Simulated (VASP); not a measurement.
All values below come from PBE GGA, VASP's PBE PAW potentials (set 64) (plane waves; VASP).

VASP input:

INCAR:
```
! general
SYSTEM  = Yb
PREC    = Accurate
ENCUT   = 480   ! plane-wave cut-off (eV)
LREAL   = .False.   ! projection in real space or not
LASPH   = .True.

! electronic loop
EDIFF   = 1E-7
NELM    = 100   ! most electronic steps
ALGO    = Normal
LMAXMIX = 6   ! l cut-off of mixed one-centre charges

! smearing
ISMEAR  = 0
SIGMA   = 0.05

! functional
GGA     = PE   ! PBE

! ions
ISIF    = 2

! output
LWAVE   = .False.
LCHARG  = .False.
```

**KPOINTS**
```
Automatic mesh
0
Gamma
  8 8 8
0 0 0
```

### POSCAR
```
Yb
1
    0.0000000000     2.6708011648     2.6708011648
    2.7114732638     0.0000000000     2.6708011648
    2.7114732638     2.6708011648     0.0000000000
Yb
1
Direct
  0.0000000000   0.0000000000   0.0000000000
```

POTCAR, in this order: Yb_2 (PBE.64 set). Program: vasp_std.

Output

### OSZICAR
```
       N       E                     dE             d eps       ncg     rms          rms(c)
DAV:   1     0.243312460345E+01    0.24331E+01   -0.42088E+03  1048   0.819E+02
DAV:   2    -0.143589966575E+01   -0.38690E+01   -0.38583E+01  1136   0.477E+01
DAV:   3    -0.145932084144E+01   -0.23421E-01   -0.23336E-01  1296   0.419E+00
DAV:   4    -0.145938374059E+01   -0.62899E-04   -0.62897E-04  1352   0.175E-01
DAV:   5    -0.145938376670E+01   -0.26118E-07   -0.26094E-07  1240   0.356E-03    0.793E+00
DAV:   6    -0.146797624827E+01   -0.85925E-02   -0.10638E-03  1248   0.306E-01    0.475E+00
DAV:   7    -0.147286359594E+01   -0.48873E-02   -0.22794E-03  1160   0.474E-01    0.503E-02
DAV:   8    -0.147286421785E+01   -0.62191E-06   -0.50150E-05  1120   0.705E-02    0.163E-02
DAV:   9    -0.147286554798E+01   -0.13301E-05   -0.57052E-06  1248   0.241E-02    0.326E-03
DAV:  10    -0.147286469756E+01    0.85042E-06   -0.20604E-06  1024   0.115E-02    0.246E-03
DAV:  11    -0.147286475985E+01   -0.62291E-07   -0.78611E-08   952   0.253E-03
   1 F= -.14728648E+01 E0= -.14724797E+01  d E =-.770141E-03
```

### OUTCAR
```
------------------------ aborting loop because EDIFF is reached ----------------------------------------
  FORCE on cell =-STRESS in cart. coord.  units (eV):
  Direction    XX          YY          ZZ          XY          YZ          ZX
  --------------------------------------------------------------------------------------
  Total        0.0868207      0.1311708      0.1311708      0.0000000      0.0000000      0.0000000
  in kB        3.5959630      5.4328696      5.4328696      0.0000000      0.0000000      0.0000000
  external PRESSURE =       4.8205674 kB  Pullay stress =       0.0000000 kB
  volume of cell :       38.68
      direct lattice vectors                 reciprocal lattice vectors
     0.000000000  2.670801165  2.670801165    -0.184401597  0.187209743  0.187209743
     2.711473264  0.000000000  2.670801165     0.184401597 -0.187209743  0.187209743
     2.711473264  2.670801165  0.000000000     0.184401597  0.187209743 -0.187209743
 POSITION                                       TOTAL-FORCE (eV/Angst)
 -----------------------------------------------------------------------------------
      0.00000      0.00000      0.00000         0.000000      0.000000      0.000000
 -----------------------------------------------------------------------------------
    total drift:                               -0.000000     -0.000000     -0.000000
  FREE ENERGIE OF THE ION-ELECTRON SYSTEM (eV)
  ---------------------------------------------------
  free  energy   TOTEN  =        -1.4728647599 eV

  energy  without entropy=       -1.4720946191  energy(sigma->0) =       -1.47247969
```
(Selected blocks of OUTCAR.)

The 4f electrons are frozen in the core of the lanthanide potential, so 4f levels, which can set the real gap, and their magnetism are missing.

The compound is Yb in the fcc structure. This cell was strained or had an atom moved on purpose.
